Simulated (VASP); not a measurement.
All values below come from PBEsol GGA, VASP's PBE PAW potentials (set 64) (plane waves; VASP).

VASP input:

**POSCAR**
```
CaGaSi
1.0
  4.0995081079   0.0000000000   0.0000000000
 -2.0497540540   3.5502780882   0.0000000000
  0.0000000000   0.0000000000   4.2878320418
Ca Ga Si
1 1 1
Cartesian
  2.0497561037   1.1834248460   0.0000000000
  0.0000000000   0.0000000000   2.1439160209
 -0.0000020498   2.3668532422   2.1439160209
```

**INCAR**
```
# general
SYSTEM  = CaGaSi
PREC    = Accurate
ENCUT   = 400
LREAL   = .False.   # projection in real space or not
LASPH   = .True.   # aspherical one-centre terms

# electronic loop
EDIFF   = 1E-7
NELM    = 100
ALGO    = Normal   # blocked Davidson
LMAXMIX = 4   # l cut-off of mixed one-centre charges

# smearing
ISMEAR  = -5

# functional
GGA     = PS   # PBEsol

# ions
ISIF    = 2   # forces and stress, cell fixed

# output
LWAVE   = .False.
LCHARG  = .True.
LORBIT  = 11
NEDOS   = 601   # DOS grid

# other
LEFG    = .True.
```

File KPOINTS:
```
Automatic mesh
0
Gamma
10 10 8
0 0 0
```

POTCAR, in this order: Ca_sv Ga_d Si (PBE.64 set). Program: vasp_std.

The run wrote:

OUTCAR:
```
 ion  position               nearest neighbor table
   1  0.667  0.333  0.000-
   2  0.000  0.000  0.500-   3 2.37   3 2.37   3 2.37
   3  0.333  0.667  0.500-   2 2.37   2 2.37   2 2.37
  LATTYP: Found a hexagonal cell.
 ALAT       =     4.0995081079
 C/A-ratio  =     1.0459381782
 Subroutine PRICEL returns:
 Original cell was already a primitive cell.
 Subroutine GETGRP returns: Found 12 space group operations
The static configuration has the point symmetry D_3h.
The dynamic configuration has the point symmetry D_3h.
 Subroutine INISYM returns: Found 12 space group operations
 Subroutine IBZKPT returns following result:
 Found     70 irreducible k-points:

 Following reciprocal coordinates:
            Coordinates               Weight
  0.000000  0.000000  0.000000      1.000000
  0.100000  0.000000  0.000000      6.000000
  0.200000  0.000000  0.000000      6.000000
  0.300000  0.000000  0.000000      6.000000
  0.400000  0.000000  0.000000      6.000000
  0.500000  0.000000  0.000000      3.000000
  0.100000  0.100000  0.000000      6.000000
...
```

**OSZICAR**
```
       N       E                     dE             d eps       ncg     rms          rms(c)
DAV:   1     0.161762894571E+03    0.16176E+03   -0.11999E+04  2389   0.171E+03
DAV:   2    -0.955109183942E+00   -0.16272E+03   -0.16088E+03  2466   0.375E+02
DAV:   3    -0.126010253797E+02   -0.11646E+02   -0.11586E+02  4462   0.937E+01
DAV:   4    -0.128935489774E+02   -0.29252E+00   -0.29202E+00  3115   0.119E+01
DAV:   5    -0.129075172557E+02   -0.13968E-01   -0.13966E-01  4015   0.194E+00    0.503E+00
DAV:   6    -0.127515033817E+02    0.15601E+00   -0.38402E-01  3261   0.963E+00    0.289E+00
DAV:   7    -0.127119092910E+02    0.39594E-01   -0.91484E-02  3333   0.300E+00    0.584E-01
DAV:   8    -0.127092217270E+02    0.26876E-02   -0.12598E-02  3511   0.127E+00    0.802E-02
DAV:   9    -0.127092164957E+02    0.52313E-05   -0.67365E-04  3583   0.278E-01    0.533E-02
DAV:  10    -0.127092298067E+02   -0.13311E-04   -0.85594E-05  4025   0.892E-02    0.126E-02
DAV:  11    -0.127092280994E+02    0.17073E-05   -0.13506E-05  3411   0.224E-02    0.439E-03
DAV:  12    -0.127092280326E+02    0.66761E-07   -0.88896E-07  3166   0.114E-02
   1 F= -.12709228E+02 E0= -.12709228E+02  d E =0.000000E+00
```

File OUTCAR:
```
------------------------ aborting loop because EDIFF is reached ----------------------------------------
  FORCE on cell =-STRESS in cart. coord.  units (eV):
  Direction    XX          YY          ZZ          XY          YZ          ZX
  --------------------------------------------------------------------------------------
  Total        0.0781850      0.0781849     -0.0341837     -0.0000000      0.0000000      0.0000000
  in kB        2.0072518      2.0072517     -0.8776027     -0.0000000      0.0000000      0.0000000
  external PRESSURE =       1.0456336 kB  Pullay stress =       0.0000000 kB
  volume of cell :       62.41
      direct lattice vectors                 reciprocal lattice vectors
     4.099508108  0.000000000  0.000000000     0.243931704  0.140834038  0.000000000
    -2.049754054  3.550278088  0.000000000     0.000000000  0.281668076  0.000000000
     0.000000000  0.000000000  4.287832042     0.000000000  0.000000000  0.233218090
  FREE ENERGIE OF THE ION-ELECTRON SYSTEM (eV)
  ---------------------------------------------------
  free  energy   TOTEN  =       -12.7092280326 eV

  energy  without entropy=      -12.7092280326  energy(sigma->0) =      -12.70922803

 total charge

# of ion       s       p       d       tot
------------------------------------------
    1        2.032   5.842   0.296   8.170
    2        0.898   0.956   9.962  11.817
    3        0.750   0.921   0.000   1.671
--------------------------------------------------
tot          3.681   7.720  10.258  21.658

 Electric field gradients after diagonalization (V/A^2)
 (convention: |V_zz| > |V_xx| > |V_yy|)
----------------------------------------------------------------------
 ion       V_xx      V_yy      V_zz     asymmetry (V_yy - V_xx)/ V_zz
----------------------------------------------------------------------
   1      -4.081    -4.079     8.159       0.000
   2     -11.460   -11.457    22.916       0.000
   3       4.677     4.676    -9.353       0.000
```
(Selected blocks of OUTCAR.)

### OUTCAR
```
 val. band max:        5.3972258651   @ k =   0.3000   0.1000   0.2500

 cond. band min:       5.4416405597   @ k =   0.4000   0.1000   0.0000


 Fermi energy:         5.4277918277

 k-point     1 :       0.0000    0.0000    0.0000
  band No.  band energies     occupation
      1     -35.3298      2.00000
      2     -16.5161      2.00000
      3     -16.3962      2.00000
      4     -16.3962      2.00000
      5      -9.7930      2.00000
      6      -9.7930      2.00000
      7      -9.7610      2.00000
      8      -9.6830      2.00000
      9      -9.6830      2.00000
     10      -5.4974      2.00000
     11       3.5782      2.00000
     12       3.9424      2.00000
     13       3.9424      2.00000
     14       5.4870      0.00000
     15       5.8175      0.00000
     16       7.9388      0.00000
     17       7.9388      0.00000

 k-point     2 :       0.1000    0.0000    0.0000
  band No.  band energies     occupation
      1     -35.3293      2.00000
      2     -16.5149      2.00000
      3     -16.4049      2.00000
      4     -16.3981      2.00000
      5      -9.7966      2.00000
      6      -9.7898      2.00000
      7      -9.7550      2.00000
      8      -9.6838      2.00000
      9      -9.6834      2.00000
     10      -5.3833      2.00000
     11       2.9638      2.00000
     12       3.6154      2.00000
     13       3.7874      2.00000
     14       5.5505      0.00000
     15       6.5882      0.00000
     16       7.6983      0.00000
     17       8.1457      0.00000

 k-point     3 :       0.2000    0.0000    0.0000
  band No.  band energies     occupation
      1     -35.3278      2.00000
      2     -16.5117      2.00000
      3     -16.4275      2.00000
      4     -16.4031      2.00000
      5      -9.8039      2.00000
      6      -9.7810      2.00000
      7      -9.7411      2.00000
      8      -9.6857      2.00000
      9      -9.6844      2.00000
     10      -5.0448      2.00000
     11       1.4740      2.00000
...
```

For a metal the tetrahedron method with Blöchl corrections gives inexact stress and forces.

The structure comes from a computed database's CaGaSi entry (P-6m2); how it stands against other phases isn't given here. It was relaxed first. The electron count is odd and the run is not spin-polarised, which forces a metal.
